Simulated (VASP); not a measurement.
A 63-atom supercell of C (diamond) holds C vacancy in charge state +1. It is relaxed twice with PBE, with the total moment held at 1 and at 3 μB, and the energy of each geometry is then computed with HSE06 without further relaxation. The numbers are results of HSE06 screened hybrid, VASP's PBE PAW potentials (set 64) (plane waves; VASP), not measurements. Run with PREC = Normal, LREAL = Auto, ISYM = 0, NELECT = 251.0, EDIFF = 1E-5, 400 eV cut-off, 1×1×1 Γ-centred mesh, Gaussian smearing of 0.050 eV, potentials C.

The cell is charged, with a uniform compensating background. The supercell is sampled at Γ alone, which is coarse: total energies, pressure and levels can be off, energies of defects by several tenths of an eV.

### Question
Which spin state lies lower, and by how much?

### Answer
The state with 1 μB lies lower, by 1.79 eV.

The cell is a supercell with a defect, built from C (diamond). The cell's shape comes from a PBE relaxation.
